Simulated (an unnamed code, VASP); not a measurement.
# TiO2 (amorphous TiO2 at 3.44 g/cm^3) in two plane-wave programs, part 3 of 3

One calculation is typed for both programs; each brings its own data sets. How far apart do they land? Of the first pair: The cell is taken from a series of runs on this material, whose earlier steps may have relaxed, scaled, displaced or heated it; both programs get it as it stands.

VASP 6.6.1 and the unnamed code.

So far. Step 6 (VASP: single point, PBE, pair 2): The run ends at a pressure of 1.80 GPa, with forces up to 0.13 eV/Å.

## Step 9: VASP: single point, PBE, start cell, pair 3

Level of this step: PBE, no spin polarisation; plane waves and PAW (Ti_sv, O) (VASP).

The same cell, functional, mesh and smearing now go to VASP, with its own data sets.

File INCAR:

```
SYSTEM = TiO2
PREC = Accurate
ENCUT = 520
EDIFF = 1E-06
NELM = 120
ISMEAR = -1
SIGMA = 0.025
LREAL = Auto
ALGO = Normal
GGA = PE
NBANDS = 400
LASPH = .TRUE.
LORBIT = 11
LWAVE = .FALSE.
LCHARG = .FALSE.
ISIF = 2
GGA_COMPAT = .FALSE.
EFERMI = MIDGAP
NCORE = 2
```

File POSCAR:

```
TiO2
1.0
   10.2552000000      0.0000000000      0.0000000000
    0.0000000000     10.2552000000      0.0000000000
    0.0000000000      0.0000000000     10.2552000000
Ti O
28 56
Direct
    0.2536859349      0.2699411031      0.2127018488
    0.5579218348      0.0512227943      0.4501618691
    0.1273207739      0.7493466729      0.1832046181
    0.1468230751      0.9785182151      0.8593201498
    0.8300569467      0.1756377253      0.1667544270
    0.3083801389      0.7477864888      0.4624093143
    0.8235724315      0.4506299243      0.3679499181
    0.1237030970      0.4775138466      0.4579237850
    0.7160172400      0.0907344567      0.8076585537
    0.4009868164      0.1992062563      0.9123956627
    0.6417134722      0.3767844606      0.9848272096
    0.3876277401      0.9801174039      0.1583294329
    0.8919377487      0.9126589438      0.0121596848
    0.0446797722      0.3590471176      0.9785279663
    0.9112352758      0.7486835947      0.6931020360
    0.8736153366      0.8943657852      0.3717918714
    0.1419572510      0.2370992277      0.6728391450
    0.6147905453      0.6835069038      0.3866331227
    0.8624600203      0.1708011545      0.5048853265
    0.7270457914      0.4609368906      0.7061490756
    0.8576039473      0.6166140105      0.0562056323
    0.5614224979      0.8154399719      0.6846185350
    0.3820500819      0.4402644512      0.6822100008
    0.3348935174      0.5125887355      0.0344703175
    0.1620738747      0.0498478821      0.4358471800
    0.2233501053      0.6775489508      0.7672107809
    0.5711443950      0.7459240190      0.0029741009
    0.5132420626      0.3813577502      0.3829569389
    0.5516518449      0.4631601529      0.7328867306
    0.9581675638      0.5214135268      0.4497035650
    0.2018878228      0.4374073641      0.6141664716
    0.3428309541      0.2890143537      0.7634468367
    0.9999609954      0.2705359232      0.5627876589
    0.5242218582      0.7392152274      0.8350105312
    0.2586492706      0.8642639832      0.1765933380
    0.2388739371      0.1721273110      0.5355526952
    0.6903912162      0.2705261721      0.1142542320
    0.9800393946      0.7506630782      0.0768878228
    0.9696739215      0.5121206802      0.9657832124
    0.4645643186      0.6253900460      0.0755324128
    0.0789063109      0.2916276621      0.8275704033
    0.4006162727      0.3627428037      0.2544855293
    0.7505558156      0.3514802247      0.8456295343
    0.5019502301      0.9411323036      0.5724120446
    0.3739273734      0.1472521258      0.0913487792
    0.6758717529      0.9273636789      0.7559579530
    0.4293431625      0.4545401357      0.5121011779
    0.5038322022      0.8971643654      0.0585264061
    0.8074830330      0.6128013106      0.7328379749
    0.8337136282      0.2673960527      0.3385111943
    0.2341836337      0.8998069272      0.4741301974
    0.4514197675      0.7284402059      0.3675403698
    0.7478352446      0.7812329355      0.0236075357
    0.5494383337      0.2241887043      0.4440478977
    0.7492199079      0.4093923083      0.5409938373
    0.9596302364      0.2628130119      0.0924994149
    0.2947577814      0.0666588657      0.8745416959
    0.8609973477      0.5285221156      0.2117852407
    0.4768702707      0.0087565333      0.3052207661
    0.3365317107      0.6979776114      0.6317380451
    0.2131308994      0.8182678056      0.8592713940
    0.2115804665      0.1149855683      0.2807453780
    0.8539277635      0.0028278337      0.1951010219
    0.2038770575      0.6242979172      0.4029955535
    0.0718074733      0.6783290428      0.6879924331
    0.8026367111      0.0623586083      0.9557785319
    0.6364673531      0.5088442936      0.3445471566
    0.4642035260      0.3754778064      0.9826917076
    0.7336765738      0.0329881426      0.4321612450
    0.8801193541      0.8283212419      0.5441239566
    0.0949469537      0.0575025353      0.7127018488
    0.1508015446      0.3649465637      0.3261077307
    0.2057297761      0.6073309150      0.1145857711
    0.7395857711      0.7784636087      0.3215246899
    0.6188860286      0.7050081910      0.5599500741
    0.7795459864      0.1502457290      0.6580076449
    0.9310008581      0.8525333489      0.8342596926
    0.0235587799      0.8179557688      0.3088579452
    0.0538166004      0.9967723691      0.0031691240
    0.9849734769      0.0514080662      0.4340724706
    0.6997913254      0.5405940401      0.0082884780
    0.5651181839      0.1616643264      0.8636594118
    0.2940752009      0.5450015602      0.8544153210
    0.2109368906      0.3557707309      0.0552110149
```

File KPOINTS:

```
Automatic mesh
0
Gamma
1 1 1
0 0 0
```

The projector-augmented-wave data sets are Ti_sv and O (PBE family, release 64).

Launch:

```sh
mpirun -np 8 vasp_gam
```

Numbers of over 12 decimals in the logs are rounded to 6 here.

What it wrote:

```text
[... set-up lines as in an earlier step ...]
 entering main loop
       N       E                     dE             d eps       ncg     rms          rms(c)
DAV:   1     0.136744225920E+05    0.13674E+05   -0.36725E+05   800   0.210E+03
DAV:   2     0.254632133942E+04   -0.11128E+05   -0.10696E+05   800   0.664E+02
DAV:   3    -0.555734426488E+03   -0.31021E+04   -0.29272E+04   992   0.295E+02
DAV:   4    -0.938288508347E+03   -0.38255E+03   -0.38132E+03  1136   0.112E+02
[...]
DAV:  19    -0.739230445205E+03   -0.68762E-05   -0.14169E-05  1072   0.921E-03    0.781E-03
DAV:  20    -0.739230446278E+03   -0.10726E-05   -0.31166E-06   688   0.529E-03    0.433E-03
DAV:  21    -0.739230446518E+03   -0.24062E-06   -0.24935E-06   552   0.370E-03
   1 F= -.73923045E+03 E0= -.73923045E+03  d E =0.000000E+00
```

OUTCAR, selected parts (step 9):

```text
  FREE ENERGIE OF THE ION-ELECTRON SYSTEM (eV)
  ---------------------------------------------------
  free  energy   TOTEN  =      -739.2304465183 eV

  energy  without entropy=     -739.2304465183  energy(sigma->0) =     -739.23044652

[... 1 part as in an earlier step ...]
```

The run ends at a pressure of 10.68 GPa, with forces up to 2.5 eV/Å.

## Step 10: Comparison

Forces on 10 of the 84 atoms, those with the largest forces and the largest differences (eV/Å; atoms numbered as in POSCAR):

```
atom        unnamed x, y, z           VASP x, y, z
 Ti4  -1.257, 0.568, -0.876  -1.257, 0.544, -0.882
Ti23   -0.172, 0.592, 1.236   -0.229, 0.675, 1.264
Ti25    0.426, 1.874, 0.817    0.399, 1.855, 0.792
 O43  0.867, -1.160, -0.088  0.924, -1.224, -0.097
 O44   -1.458, 0.028, 0.675   -1.499, 0.009, 0.703
 O52  -0.402, 0.566, -1.662  -0.421, 0.579, -1.709
 O63  0.147, -0.834, -0.112  0.155, -0.920, -0.094
 O70  -0.112, 0.678, -1.519  -0.128, 0.702, -1.554
 O79   -0.645, 0.155, 1.471   -0.636, 0.201, 1.541
 O83   0.921, -1.918, 1.223   0.944, -1.966, 1.230
```

The forces differ by 30 meV/Å r.m.s., which is 4.6 % of the r.m.s. force of 0.659 eV/Å (both taken over all components).

## Step 11: Results

| Property | Result |
| --- | --- |
| r.m.s. force difference (single point, PBE, pair 1) | 4.6 % of the r.m.s. force |
| r.m.s. force difference (single point, PBE, pair 2) | 38 meV/Å |
| r.m.s. force difference (single point, PBE, start cell, pair 3) | 4.6 % of the r.m.s. force |

**Reading.** The r.m.s. force difference is 38 meV/Å (single point, PBE, pair 2), beyond the 12 meV/Å picked in this series as the mark of a large difference. What causes the difference of the single point, PBE, pair 1 pair stays open here. What causes the difference of the single point, PBE, pair 2 pair stays open here. What causes the difference of the single point, PBE, start cell, pair 3 pair stays open here. 1 further pair of this series is not shown here. How closely two codes agree says nothing of how well the functional describes the real material.

[Lines on the potential files, build, host, timing and source positions are cut from VASP's logs without a mark.]

[Logs are printed without paths, hosts, clocks, repeated set-up lines and the standing remarks that a program may print on its own settings, such as how far it seeks lower states.]

[Hosts, paths, dates, database ids (printed as entryN), source tags and the programs' standing remarks are cut or masked in the printed files.]

[VASP runs that did not converge can be left out without a line of their own.]
